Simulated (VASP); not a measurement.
Computed with HSE06 screened hybrid, VASP's PBE PAW potentials (set 64) (plane waves; VASP 6.6.1).

VASP input:

### KPOINTS
```
Automatic mesh
0
Gamma
1 1 1
0 0 0
```

**POSCAR**
```
Ga31P32
1
   11.0671092084     0.0000000000     0.0000000000
    0.0000000000    11.0671092084     0.0000000000
    0.0000000000     0.0000000000    11.0671092084
Ga P
31 32
Direct
  0.4999893475   0.0004900152   0.0002036292
  0.7494959101   0.2503706077   0.0002121744
  0.7495372500   0.9997226144   0.2510212889
  0.0000555835   0.0000534968   0.0001466419
  0.2508418297   0.2507778056   0.0006578736
  0.5000736439   0.4999477621   0.0002844621
  0.7493952845   0.7494838225   0.0003939053
  0.2507846033   0.0009489142   0.2508710435
  0.5012997761   0.2523955032   0.2525131977
  0.7474996471   0.4987319045   0.2526457896
  0.5000532921   0.0001176682   0.5001604847
  0.7476710785   0.2525949314   0.4987640653
  0.7491388359   0.0005837928   0.7492927193
  0.9999860164   0.4998690933   0.0002883978
  0.2504828134   0.7498600123   0.0001254270
  0.0005654940   0.2507526176   0.2508081949
  0.2524364553   0.5014855741   0.2524683881
  0.4987079178   0.7476642922   0.2524225696
  0.9999134462   0.0003261507   0.4999532628
  0.2524210167   0.2524098447   0.5012042941
  0.7477079151   0.7478234664   0.5012772340
  0.2508465738   0.9996673974   0.7493789520
  0.4986428453   0.2524626296   0.7475983507
  0.7475390863   0.5011324623   0.7476870791
  0.9996330883   0.7496973769   0.2509293549
  0.0000502925   0.4999888689   0.5001792844
  0.2524445475   0.7477415720   0.4986390866
  0.9999739781   0.2505560091   0.7494996013
  0.2524839161   0.4988248016   0.7476392309
  0.5013325802   0.7476706981   0.7478169224
  0.0002656728   0.7495521743   0.7492971230
  0.6254330916   0.1251022852   0.1255926730
  0.8747703527   0.3746992887   0.1256084542
  0.8748660611   0.1255636495   0.3748163206
  0.1252400994   0.1253638357   0.1252394098
  0.3752807763   0.3754055961   0.1258544757
  0.6247769790   0.6248663078   0.1256637903
  0.8748415430   0.8749895895   0.1253449137
  0.3754396371   0.1257817175   0.3754760840
  0.6215334338   0.3781969811   0.3783391345
  0.8745077450   0.6247167151   0.3753553865
  0.6247477827   0.1257149241   0.6247825280
  0.8745120106   0.3752571831   0.6249357543
  0.8748057254   0.1251372628   0.8749178310
  0.1250802933   0.6254529500   0.1255356148
  0.3747325547   0.8752642934   0.1254259015
  0.1257022116   0.3754824774   0.3753610428
  0.3779900373   0.6221504556   0.3780050679
  0.6247179996   0.8745428947   0.3753672240
  0.1253989438   0.1251337494   0.6253171345
  0.3779657043   0.3778594114   0.6219136513
  0.6220546658   0.6222244408   0.6219363397
  0.8748057226   0.8751389366   0.6254448701
  0.3746535874   0.1254246809   0.8749389361
  0.6247823927   0.3751097798   0.8746932167
  0.8748156446   0.6253317575   0.8748102082
  0.1252254476   0.8752516663   0.3747145587
  0.1256008389   0.6248607804   0.6248282031
  0.3754025561   0.8744553713   0.6248713723
  0.1254249036   0.3746794352   0.8750370638
  0.3751466757   0.6248059637   0.8747284746
  0.6253821404   0.8751222394   0.8750464670
  0.1251177040   0.8750164998   0.8747898686
```

**INCAR**
```
# general
SYSTEM   = Ga31P32
PREC     = Normal
ENCUT    = 400
LREAL    = Auto
LASPH    = .TRUE.
ISYM     = 0

# electronic loop
EDIFF    = 1E-5
NELM     = 50
NELMIN   = 4
ALGO     = Normal
LMAXMIX  = 4

# smearing
ISMEAR   = 0
SIGMA    = 0.05

# functional
GGA      = PE
LHFCALC  = .TRUE.
AEXX     = 0.25
HFSCREEN = 0.2
PRECFOCK = Fast

# spin
ISPIN    = 2
MAGMOM   = 63*0.0476
NUPDOWN  = 3

# ions
ISIF     = 0

# output
LWAVE    = .FALSE.
LCHARG   = .FALSE.
LORBIT   = 10
```

POTCAR, in this order: Ga P (PBE.64 set). Program: vasp_gam. Read from the step before: WAVECAR.

The supercell is sampled at Γ alone, which is coarse: total energies, pressure and levels can be off, energies of defects by several tenths of an eV.

Problem. Estimate the energy per atom (σ→0), with the cell moment held at 3 μB by NUPDOWN.

Solution. 
energy per atom (σ→0): -5.309 eV/atom

### OSZICAR
```
...
DAV:   5    -0.334482089769E+03    0.48053E-02   -0.38129E-03   737   0.109E-01    0.132E+00
DAV:   6    -0.334480040329E+03    0.20494E-02   -0.10260E-03   706   0.619E-02    0.736E-01
DAV:   7    -0.334479369879E+03    0.67045E-03   -0.52996E-04   706   0.425E-02    0.395E-01
DAV:   8    -0.334479159421E+03    0.21046E-03   -0.14583E-04   705   0.236E-02    0.212E-01
DAV:   9    -0.334479092765E+03    0.66656E-04   -0.56530E-05   641   0.149E-02    0.114E-01
DAV:  10    -0.334479075564E+03    0.17202E-04   -0.25015E-05   442   0.971E-03    0.606E-02
DAV:  11    -0.334479072343E+03    0.32203E-05   -0.98154E-06   394   0.594E-03
   1 F= -.33447907E+03 E0= -.33447907E+03  d E =-.855498E-13  mag=     3.0000
```

The cell is a supercell with a defect, built from GaP (zinc blende): vac_Ga. The cell's shape comes from a PBE relaxation.
